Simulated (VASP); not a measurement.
All values below come from PBEsol GGA, VASP's PBE PAW potentials (set 64) (plane waves; VASP).

VASP input:

File POSCAR:
```
P
1
    3.8742940314     0.0000000749     0.0000000000
   -1.9371464282     3.3552367083     0.0000000000
    0.0000000000     0.0000000000    14.6448086212
P
2
Direct
  0.0000000000   0.0000000000   0.5000000000
  0.6666670000   0.3333330000   0.5000000000
```

**KPOINTS**
```
kpoints
0
G
10 10 1
```

### INCAR
```
LCHARG = .FALSE.
GGA = PS
ALGO = Normal   ! blocked Davidson
EDIFF = 1E-6
EDIFFG = -0.01   ! ionic stop
ENCUT = 400
SYSTEM = P
ISIF = 4
LREAL = .FALSE.   ! projection in real space or not
LASPH = .TRUE.
ISMEAR = 1
LWAVE = .FALSE.
IBRION = 2
NSW = 60
NELM = 100   ! most electronic steps
SIGMA = 0.1   ! width (eV)
PREC = Accurate
```

POTCAR, in this order: P (PBE.64 set). Program: vasp_std.

Output

OSZICAR:
```
       N       E                     dE             d eps       ncg     rms          rms(c)
DAV:   1     0.559840963997E+02    0.55984E+02   -0.28945E+03   252   0.623E+02
DAV:   2    -0.505544710622E+01   -0.61040E+02   -0.57418E+02   384   0.108E+02
DAV:   3    -0.991321337088E+01   -0.48578E+01   -0.47544E+01   350   0.430E+01
DAV:   4    -0.998173278462E+01   -0.68519E-01   -0.68478E-01   391   0.546E+00
DAV:   5    -0.998243674409E+01   -0.70396E-03   -0.70364E-03   391   0.470E-01    0.718E+00
DAV:   6    -0.992658235864E+01    0.55854E-01   -0.33380E-02   337   0.103E+00    0.426E+00
DAV:   7    -0.989966366356E+01    0.26919E-01   -0.63697E-02   342   0.145E+00    0.132E-01
DAV:   8    -0.989943579582E+01    0.22787E-03   -0.23203E-03   339   0.355E-01    0.534E-02
DAV:   9    -0.989921456617E+01    0.22123E-03   -0.82949E-05   390   0.682E-02    0.264E-02
DAV:  10    -0.989912257042E+01    0.91996E-04   -0.14728E-04   262   0.566E-02    0.176E-02
DAV:  11    -0.989913827045E+01   -0.15700E-04   -0.43754E-05   262   0.326E-02    0.109E-02
DAV:  12    -0.989927498172E+01   -0.13671E-03   -0.32000E-05   324   0.301E-02    0.992E-03
DAV:  13    -0.989929426386E+01   -0.19282E-04   -0.48176E-06   366   0.106E-02    0.850E-03
DAV:  14    -0.989939471905E+01   -0.10046E-03   -0.55163E-06   323   0.117E-02    0.336E-03
DAV:  15    -0.989942774067E+01   -0.33022E-04   -0.19496E-06   275   0.525E-03    0.104E-03
DAV:  16    -0.989945078814E+01   -0.23047E-04   -0.19504E-06   299   0.472E-03    0.494E-04
DAV:  17    -0.989945445075E+01   -0.36626E-05   -0.18087E-07   269   0.143E-03    0.145E-04
DAV:  18    -0.989945526385E+01   -0.81311E-06   -0.47174E-08   241   0.621E-04
   1 F= -.98994553E+01 E0= -.98992533E+01  d E =-.989946E+01
```

**OUTCAR**
```
------------------------ aborting loop because EDIFF is reached ----------------------------------------
  FORCE on cell =-STRESS in cart. coord.  units (eV):
  Direction    XX          YY          ZZ          XY          YZ          ZX
  --------------------------------------------------------------------------------------
  Total        0.0224754      0.0224754     -0.0035004      0.0000000      0.0000000      0.0000000
  in kB        0.1891556      0.1891556     -0.0294596      0.0000000      0.0000000      0.0000000
  external PRESSURE =       0.1162839 kB  Pullay stress =       0.0000000 kB
  volume of cell :      190.37
      direct lattice vectors                 reciprocal lattice vectors
     3.874294031  0.000000075  0.000000000     0.258111537  0.149020736  0.000000000
    -1.937146428  3.355236708  0.000000000    -0.000000006  0.298041562  0.000000000
     0.000000000  0.000000000 14.644808621     0.000000000  0.000000000  0.068283583
 POSITION                                       TOTAL-FORCE (eV/Angst)
 -----------------------------------------------------------------------------------
      0.00000      0.00000      7.32240        -0.000000      0.000000      0.000000
      1.93715      1.11841      7.32240         0.000000     -0.000000      0.000000
 -----------------------------------------------------------------------------------
    total drift:                               -0.000404      0.000233      0.000000
  FREE ENERGIE OF THE ION-ELECTRON SYSTEM (eV)
  ---------------------------------------------------
  free  energy   TOTEN  =        -9.8994552639 eV

  energy  without entropy=       -9.8988494234  energy(sigma->0) =       -9.89925332

 reached required accuracy - stopping structural energy minimisation
```
(Selected blocks of OUTCAR.)

File OUTCAR:
```
 val. band max:       -3.0155667222   @ k =   0.4000   0.1000   0.0000

 cond. band min:      -2.8653815244   @ k =   0.3000   0.2000   0.0000


 Fermi energy:        -2.9016920485

 k-point     1 :       0.0000    0.0000    0.0000
  band No.  band energies     occupation
      1     -16.8163      2.00000
      2      -6.7767      2.00000
      3      -6.7767      2.00000
      4      -6.7730      2.00000
      5      -6.0019      2.00000
      6      -1.4707     -0.00000
      7      -1.4707     -0.00000
      8       0.8271      0.00000
      9       0.9793      0.00000

 k-point     2 :       0.1000   -0.0000    0.0000
  band No.  band energies     occupation
      1     -16.7087      2.00000
      2      -8.1060      2.00000
      3      -6.9241      2.00000
      4      -6.6689      2.00000
      5      -4.7740      2.00000
      6      -1.4665     -0.00000
      7      -1.0990     -0.00000
      8       0.5601      0.00000
      9       0.9568      0.00000

 k-point     3 :       0.2000   -0.0000    0.0000
  band No.  band energies     occupation
      1     -16.3906      2.00000
      2      -9.6881      2.00000
      3      -7.2545      2.00000
      4      -6.3616      2.00000
      5      -3.8419      2.00000
      6      -0.9469     -0.00000
      7      -0.4100      0.00000
      8      -0.1000      0.00000
      9       1.3398      0.00000

 k-point     4 :       0.3000   -0.0000    0.0000
  band No.  band energies     occupation
      1     -15.8816      2.00000
      2     -11.1375      2.00000
      3      -7.5894      2.00000
      4      -5.8715      2.00000
      5      -3.7688      2.00000
      6      -1.5409     -0.00000
      7       0.5195      0.00000
      8       1.3294      0.00000
      9       1.9619      0.00000

 k-point     5 :       0.4000   -0.0000    0.0000
  band No.  band energies     occupation
      1     -15.2533      2.00000
      2     -12.3419      2.00000
      3      -7.8213      2.00000
...
```

The cell holds a wide vacuum, so values per volume refer to the whole cell.

The cell is a hypothetical flat honeycomb sheet of phosphorus with vacuum. Symmetry keeps it planar, so zero forces don't show that it is stable; known phosphorus layers are puckered or buckled. The sheet is a metal: the "val. band max" and "cond. band min" lines give only the levels next to the Fermi energy on this k-mesh, not the edges of a gap.
